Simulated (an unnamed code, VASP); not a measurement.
# Nb (free-standing triangular Nb monolayer, spacing 3.069 A): VASP beside the unnamed code

Aim: how closely do two programs agree when they are given the same cell, functional and k mesh?

Method: plane waves, with VASP 6.6.1 beside it; single point at PBE, in the unnamed code.

In doubt: warnings of the run leave room for a lower electronic state, so energies may not be the lowest and differences between runs may mislead.

## (1) The starting structure

The cell holds 4 atoms: 4 Nb. Cell: a = 6.138 Å, b = 6.138 Å, c = 14.000 Å, α = 90.0°, β = 90.0°, γ = 120.0°. It derives from Nb (free-standing triangular Nb monolayer, spacing 3.069 A), repeated 2×2×1. Model lattice. Vacuum lies along c.

## (2) VASP: single point, PBE

With cell and atoms fixed, the geometry can't cause a difference; cores, projectors, grids and the points listed under the comparison can.

Lines of VASP's logs that name or quote its potential files are left out.

File INCAR:

```
SYSTEM = Nb
PREC = Normal
ENCUT = 350
EDIFF = 1E-06
NELM = 150
ISMEAR = 0
SIGMA = 0.1
LREAL = .FALSE.
ALGO = Normal
GGA = PE
NBANDS = 36
ISPIN = 2
MAGMOM = 1 -1 1 -1
LMAXMIX = 4
LORBIT = 11
LWAVE = .TRUE.
LCHARG = .TRUE.
KPAR = 2
AMIX = 0.2
BMIX = 1E-04
AMIX_MAG = 0.8
BMIX_MAG = 1E-04
```

File POSCAR:

```
Nb
1.0
    6.1380000000      0.0000000000      0.0000000000
   -3.0690000000      5.3156640000      0.0000000000
    0.0000000000      0.0000000000     14.0000000000
Nb Nb
1 3
Direct
    0.0000000000      0.0000000000      0.5000000000
    0.0000000000      0.5000000000      0.5000000000
    0.5000000000      0.0000000000      0.5000000000
    0.5000000000      0.5000000000      0.5000000000
```

File KPOINTS:

```
Automatic mesh
0
Gamma
4 4 1
0 0 0
```

The projector-augmented-wave data sets are Nb_pv and Nb_pv (PBE family, release 64).

Started as:

```sh
mpirun -np 2 vasp_std
```

Numbers of over 12 decimals in the logs are rounded to 6 here.

What it wrote:

```text
[banner, memory and clock lines left out]
running    2 mpi-ranks, on    1 nodes
 distrk:  each k-point on    1 cores,    2 groups
 distr:  one band on    1 cores,    1 groups

 POSCAR found type information on POSCAR NbNb
 POSCAR found :  2 types and       4 ions
 LDA part: xc-table for (Slater+PW92), standard interpolation
 POSCAR, INCAR and KPOINTS ok, starting setup
 FFT: planning ... GRIDC
 FFT: planning ... GRID_SOFT
 FFT: planning ... GRID
 WAVECAR not read
 entering main loop
       N       E                     dE             d eps       ncg     rms          rms(c)
DAV:   1     0.222410117829E+03    0.22241E+03   -0.18338E+04  1336   0.697E+02
DAV:   2    -0.116101905626E+02   -0.23402E+03   -0.22395E+03  1388   0.309E+02
DAV:   3    -0.306248028109E+02   -0.19015E+02   -0.17656E+02  1600   0.739E+01
DAV:   4    -0.314073063407E+02   -0.78250E+00   -0.75199E+00  1608   0.158E+01
DAV:   5    -0.314345201092E+02   -0.27214E-01   -0.26847E-01  1688   0.307E+00    0.173E+01
DAV:   6    -0.302837423999E+02    0.11508E+01   -0.91388E-01  1616   0.669E+00    0.111E+01
DAV:   7    -0.291873285804E+02    0.10964E+01   -0.25668E+00  1568   0.112E+01    0.191E+00
DAV:   8    -0.291740045546E+02    0.13324E-01   -0.12859E-01  1640   0.265E+00    0.934E-01
DAV:   9    -0.291812266324E+02   -0.72221E-02   -0.22016E-02  1712   0.174E+00    0.824E-01
DAV:  10    -0.291720368336E+02    0.91898E-02   -0.16401E-02  1700   0.139E+00    0.430E-01
DAV:  11    -0.291718459757E+02    0.19086E-03   -0.17032E-03  1488   0.349E-01    0.263E-01
DAV:  12    -0.291719649866E+02   -0.11901E-03   -0.13981E-03  1328   0.295E-01    0.868E-02
DAV:  13    -0.291719446428E+02    0.20344E-04   -0.36736E-04  1604   0.227E-01    0.605E-02
DAV:  14    -0.291719649552E+02   -0.20312E-04   -0.14334E-04  1448   0.104E-01    0.408E-02
DAV:  15    -0.291719942411E+02   -0.29286E-04   -0.62520E-05  1452   0.426E-02    0.217E-02
DAV:  16    -0.291720180387E+02   -0.23798E-04   -0.65883E-05  1524   0.377E-02    0.112E-02
DAV:  17    -0.291720301501E+02   -0.12111E-04   -0.18053E-05  1412   0.230E-02    0.967E-03
DAV:  18    -0.291720366618E+02   -0.65117E-05   -0.10281E-05  1456   0.165E-02    0.676E-03
DAV:  19    -0.291720427868E+02   -0.61251E-05   -0.15378E-05  1532   0.198E-02    0.517E-03
DAV:  20    -0.291720469642E+02   -0.41773E-05   -0.82325E-06  1416   0.137E-02    0.480E-03
DAV:  21    -0.291720474092E+02   -0.44501E-06   -0.80557E-07   668   0.656E-03
   1 F= -.29172047E+02 E0= -.29154940E+02  d E =-.342157E-01  mag=     0.0186
 writing wavefunctions
```

Parts of OUTCAR (step 2):

```text
ion  position               nearest neighbor table
   1  0.000  0.000  0.500-   3 3.07   3 3.07   4 3.07   2 3.07   2 3.07   4 3.07
   2  0.000  0.500  0.500-   4 3.07   4 3.07   1 3.07   1 3.07   3 3.07   3 3.07
   3  0.500  0.000  0.500-   1 3.07   1 3.07   4 3.07   4 3.07   2 3.07   2 3.07
   4  0.500  0.500  0.500-   2 3.07   2 3.07   3 3.07   3 3.07   1 3.07   1 3.07

  LATTYP: Found a hexagonal cell.
 ALAT       =     6.1380000000
 C/A-ratio  =     2.2808732486

 Subroutine GETGRP returns: Found 24 space group operations
 (whereof 24 operations were pure point group operations)

The static configuration has the point symmetry D_6h.

 Found      7 irreducible k-points:

   k-points           NKPTS =      7   k-points in BZ     NKDIM =      7   number of bands    NBANDS=     36

   dimension x,y,z NGX =    28 NGY =   28 NGZ =   64
   dimension x,y,z NGXF=    56 NGYF=   56 NGZF=  128

   ENCUT  =  350.0 eV  25.72 Ry    5.07 a.u.   9.36  9.36 21.36*2*pi/ulx,y,z

   NELECT =      44.0000    total number of electrons

 k-points in reciprocal lattice and weights: Automatic mesh
   0.00000000  0.00000000  0.00000000       0.062
   0.25000000  0.00000000  0.00000000       0.250
   0.00000000  0.25000000  0.00000000       0.125
   0.50000000  0.00000000  0.00000000       0.125
   0.00000000  0.50000000  0.00000000       0.062
   0.25000000  0.25000000  0.00000000       0.250
   0.50000000  0.25000000  0.00000000       0.125

 average (electrostatic) potential at core
       1 -43.9231       2 -43.9231       3 -43.9231       4 -43.9231

 E-fermi :  -2.9022

 spin component 1
 k-point     1 :       0.0000    0.0000    0.0000
  band No.  band energies     occupation
    ...
     16      -5.1576      1.00000
     17      -4.0661      1.00000
     18      -4.0652      1.00000
     19      -4.0644      1.00000
     20      -3.4780      1.00000
     21      -2.2635      0.00000
     22      -2.2635      0.00000
     23      -2.0873      0.00000
     24      -1.7398      0.00000
     25      -1.7372      0.00000
    ...

 k-point     2 :       0.2500    0.0000    0.0000
  band No.  band energies     occupation
    ...
     16      -4.6883      1.00000
     17      -3.8701      1.00000
     18      -3.8701      1.00000
     19      -3.8444      1.00000
     20      -3.2730      1.00000
     21      -2.5988      0.00001
     22      -2.4878      0.00000
     23      -2.1582      0.00000
     24      -1.8614      0.00000
     25      -1.7799      0.00000
    ...

 k-point     3 :       0.0000    0.2500    0.0000
  band No.  band energies     occupation
    ...
     16      -4.6879      1.00000
     17      -3.8712      1.00000
     18      -3.8690      1.00000
     19      -3.8445      1.00000
     20      -3.2730      1.00000
     21      -2.5988      0.00001
     22      -2.4878      0.00000
     23      -2.1582      0.00000
     24      -1.8614      0.00000
     25      -1.7823      0.00000
    ...

 k-point     4 :       0.5000    0.0000    0.0000
  band No.  band energies     occupation
    ...
     20      -3.2438      1.00000
     21      -3.0629      0.98849
     22      -3.0629      0.98849
     23      -3.0474      0.97998
     24      -3.0474      0.97998
     25      -2.5854      0.00000
     26      -2.5854      0.00000
     27      -2.0204      0.00000
     28      -2.0204      0.00000
     29      -1.8009      0.00000
    ...

 k-point     5 :       0.0000    0.5000    0.0000
  band No.  band energies     occupation
    ...
     20      -3.2429      1.00000
     21      -3.0641      0.98898
     22      -3.0616      0.98793
     23      -3.0477      0.98020
     24      -3.0471      0.97981
     25      -2.5873      0.00000
     26      -2.5835      0.00000
     27      -2.0220      0.00000
     28      -2.0187      0.00000
     29      -1.8034      0.00000
    ...

 k-point     6 :       0.2500    0.2500    0.0000
  band No.  band energies     occupation
    ...
     19      -3.4656      1.00000
     20      -3.1092      0.99829
     21      -3.0759      0.99298
     22      -3.0759      0.99298
     23      -3.0113      0.93862
     24      -2.8968      0.46983
     25      -2.4982      0.00000
     26      -2.3924      0.00000
     27      -2.2714      0.00000
     28      -2.2714      0.00000
    ...

  Total      -20.0366008    -20.0378140     -0.0837663      0.0000000      0.0000000      0.0000000
  in kB      -70.2784518    -70.2827072     -0.2938107      0.0000000      0.0000000      0.0000000
  external PRESSURE =     -46.9516566 kB  Pullay stress =       0.0000000 kB

  energy-cutoff  :      350.00
  volume of cell :      456.79
      direct lattice vectors                 reciprocal lattice vectors
     6.138000000  0.000000000  0.000000000     0.162919518  0.094061626  0.000000000
    -3.069000000  5.315664000  0.000000000     0.000000000  0.188123252  0.000000000
     0.000000000  0.000000000 14.000000000     0.000000000  0.000000000  0.071428571

 POSITION                                       TOTAL-FORCE (eV/Angst)
 -----------------------------------------------------------------------------------
      0.00000      0.00000      7.00000        -0.000000      0.000000      0.000000
     -1.53450      2.65783      7.00000         0.000000      0.000000      0.000000
      3.06900      0.00000      7.00000        -0.000000      0.000000      0.000000
      1.53450      2.65783      7.00000         0.000000      0.000000      0.000000
 -----------------------------------------------------------------------------------
    total drift:                                0.000000     -0.000000      0.000000

  FREE ENERGIE OF THE ION-ELECTRON SYSTEM (eV)
  ---------------------------------------------------
  free  energy   TOTEN  =       -29.1720474092 eV

  energy  without entropy=      -29.1378317065  energy(sigma->0) =      -29.15493956

 total charge
# of ion       s       p       d       tot
------------------------------------------
    1        0.372   6.124   2.766   9.261
    2        0.372   6.124   2.766   9.261
    3        0.372   6.124   2.766   9.261
    4        0.372   6.124   2.766   9.261
--------------------------------------------------
tot          1.486  24.495  11.063  37.044

 magnetization (x)
# of ion       s       p       d       tot
------------------------------------------
    1        0.000   0.000   0.006   0.007
    2        0.000  -0.000  -0.000  -0.000
    3        0.000   0.000   0.006   0.007
    4        0.000  -0.000  -0.000  -0.000
--------------------------------------------------
tot          0.001  -0.000   0.012   0.013

[... 6 further parts left out ...]
```

(Part 1 of 2 ends here.)

[Lines on the potential files, build, host, timing and source positions are cut from VASP's logs without a mark.]

[Logs are printed without paths, hosts, clocks, repeated set-up lines and the standing remarks that a program may print on its own settings, such as how far it seeks lower states.]

[Hosts, paths, dates, database ids (printed as entryN), source tags and the programs' standing remarks are cut or masked in the printed files.]
